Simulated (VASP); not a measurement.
A convergence study with VASP on Li₂S (antifluorite): one setting is varied, all else stays as given below, so the limit is that of these other settings.

```
Li2S
1.0
    0.00000     2.86000     2.86000
    2.86000     0.00000     2.86000
    2.86000     2.86000     0.00000
Li S
2 1
Direct
  0.25000   0.25000   0.25000
  0.75000   0.75000   0.75000
  0.00000   0.00000   0.00000
```

Level of theory: PBE GGA, VASP's PBE PAW potentials (set 64) (plane waves; VASP). The tightest run used: 700 eV cut-off, 16×16×16 Γ-centred mesh, Gaussian smearing of 0.050 eV, potentials Li_sv S.

**Question.** The settings run are 1×1×1 mesh; 2×2×2 mesh; 3×3×3 mesh; 5×5×5 mesh; 6×6×6 mesh; 7×7×7 mesh; 9×9×9 mesh; 10×10×10 mesh; 11×11×11 mesh; 12×12×12 mesh; 13×13×13 mesh; 15×15×15 mesh; 16×16×16 mesh. From which on does the stress (every component) stay within 0.1 GPa of the tightest run?

**Answer.** From 5×5×5 mesh on: it is off by 0.01 there and by no more than 0.1 in any finer run, while 3×3×3 mesh is off by 0.30.
| setting | E (eV/atom) | pressure (GPa) | irreducible k-points | difference judged (GPa) |
|---|---|---|---|---|
| 1×1×1 mesh | -1.3456 | 29.23 | 1 | 29.69 |
| 2×2×2 mesh | -3.8134 | 2.21 | 3 | 2.67 |
| 3×3×3 mesh | -3.9795 | -0.16 | 4 | 0.30 |
| 5×5×5 mesh | -3.9979 | -0.45 | 10 | 0.01 |
| 6×6×6 mesh | -3.9982 | -0.46 | 16 | 0.00 |
| 7×7×7 mesh | -3.9983 | -0.46 | 20 | 0.00 |
| 9×9×9 mesh | -3.9983 | -0.46 | 35 | 0.00 |
| 10×10×10 mesh | -3.9983 | -0.46 | 47 | 0.00 |
| 11×11×11 mesh | -3.9983 | -0.46 | 56 | 0.00 |
| 12×12×12 mesh | -3.9983 | -0.46 | 72 | 0.00 |
| 13×13×13 mesh | -3.9983 | -0.46 | 84 | 0.00 |
| 15×15×15 mesh | -3.9983 | -0.46 | 120 | 0.00 |
| 16×16×16 mesh | -3.9983 | -0.46 | 145 | 0.00 |

Left out are rungs that failed or repeat a setting and relaxations that didn't move; long series are thinned to 24 rows.

The compound is Li2S in the antifluorite structure. The cell was not relaxed at this level.
